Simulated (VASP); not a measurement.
These are PBE GGA with D4 dispersion, VASP's PBE PAW potentials (set 64) (plane waves; VASP 6.6.1) values and carry that method's errors.

Input for VASP

### KPOINTS
```
k-points along high-symmetry lines
15
Line-mode
Reciprocal
  0.000000   0.000000   0.000000 ! GAMMA
  0.500000   0.000000   0.500000 ! X

  0.500000   0.000000   0.500000 ! X
  0.625000   0.250000   0.625000 ! U

  0.375000   0.375000   0.750000 ! K
  0.000000   0.000000   0.000000 ! GAMMA

  0.000000   0.000000   0.000000 ! GAMMA
  0.500000   0.500000   0.500000 ! L

  0.500000   0.500000   0.500000 ! L
  0.500000   0.250000   0.750000 ! W

  0.500000   0.250000   0.750000 ! W
  0.500000   0.000000   0.500000 ! X
```

### POSCAR
```
Sn
1
   -0.0000000000     3.2806401763     3.2806401763
    3.2806401763     0.0000000000     3.2806401763
    3.2806401763     3.2806401763    -0.0000000000
Sn
2
Direct
  0.0000000000   0.0000000000   0.0000000000
  0.2500000000   0.2500000000   0.2500000000
```

### INCAR
```
LCHARG = .False.
LWAVE = .False.
GGA = PE
ISMEAR = 0   ! Gaussian
SIGMA = 0.05   ! width (eV)
ALGO = Normal   ! blocked Davidson
LORBIT = 11
NELM = 100   ! most electronic steps
LREAL = .False.   ! projection in real space or not
EDIFF = 1E-7
IVDW = 13
SYSTEM = Sn
ENCUT = 520   ! plane-wave cut-off (eV)
PREC = Accurate
ICHARG = 11   ! fixed density
LASPH = .True.
LMAXMIX = 4
```

POTCAR, in this order: Sn_d (PBE.64 set). Program: vasp_std. Read from the step before: CHGCAR.

Output of the run:

### OSZICAR
```
       N       E                     dE             d eps       ncg     rms          rms(c)
DAV:   1     0.206200243595E+03    0.20620E+03   -0.15138E+04  3248   0.221E+03
DAV:   2     0.133202252591E+02   -0.19288E+03   -0.19090E+03  3258   0.438E+02
DAV:   3    -0.561325634660E+01   -0.18933E+02   -0.18653E+02  3616   0.144E+02
DAV:   4    -0.626614495211E+01   -0.65289E+00   -0.64623E+00  3602   0.284E+01
DAV:   5    -0.629338723178E+01   -0.27242E-01   -0.27220E-01  4412   0.545E+00
DAV:   6    -0.629408255302E+01   -0.69532E-03   -0.69529E-03  3922   0.712E-01
DAV:   7    -0.629411342501E+01   -0.30872E-04   -0.30871E-04  4558   0.132E-01
DAV:   8    -0.629411431640E+01   -0.89139E-06   -0.89122E-06  3948   0.185E-02
DAV:   9    -0.629411432565E+01   -0.92514E-08   -0.96713E-08  2308   0.292E-03
   1 F= -.69482316E+01 E0= -.69460478E+01  d E =-.436774E-02
```

**OUTCAR**
```
 val. band max:        5.3590939939   @ k =   0.0357   0.0357   0.0357

 cond. band min:       5.3637521820   @ k =   0.5000   0.4821   0.5179



 k-point     1 :       0.0000    0.0000    0.0000
  band No.  band energies     occupation
      1     -16.3223      2.00000
      2     -16.3223      2.00000
      3     -16.3223      2.00000
      4     -16.2673      2.00000
      5     -16.2673      2.00000
      6     -15.9842      2.00000
      7     -15.9842      2.00000
      8     -15.9842      2.00000
      9     -15.9786      2.00000
     10     -15.9786      2.00000
     11      -5.0882      2.00000
     12       4.4353      2.00000
     13       5.3859      0.45320
     14       5.3859      0.45320
     15       5.3859      0.45320
     16       7.4553      0.00000
     17       7.4553      0.00000
     18       7.4553      0.00000

 k-point     2 :       0.0357    0.0000    0.0357
  band No.  band energies     occupation
      1     -16.3233      2.00000
      2     -16.3230      2.00000
      3     -16.3230      2.00000
      4     -16.2664      2.00000
      5     -16.2645      2.00000
      6     -15.9943      2.00000
      7     -15.9833      2.00000
      8     -15.9833      2.00000
      9     -15.9795      2.00000
     10     -15.9707      2.00000
     11      -5.0722      2.00000
     12       4.1883      2.00000
     13       5.3061      1.86778
     14       5.3061      1.86778
     15       5.6264      0.00000
     16       7.4017      0.00000
     17       7.5551      0.00000
     18       7.5551      0.00000

 k-point     3 :       0.0714    0.0000    0.0714
  band No.  band energies     occupation
      1     -16.3257      2.00000
      2     -16.3251      2.00000
      3     -16.3251      2.00000
      4     -16.2636      2.00000
      5     -16.2567      2.00000
      6     -16.0086      2.00000
      7     -15.9822      2.00000
      8     -15.9804      2.00000
      9     -15.9804      2.00000
     10     -15.9628      2.00000
...
```

The density is held fixed in this step, so its total energy and stress have no physical meaning. The lines "val. band max" and "cond. band min" only bracket the Fermi level and don't show a gap: bands 14 and 15 touch at Γ, at 5.3859 eV, so there is none. Unless said otherwise, spin-orbit coupling is left out, though it shifts the bands of the heavy elements here.

The compound is Sn in the diamond structure, grey tin, stable below 13 °C. It was relaxed first.
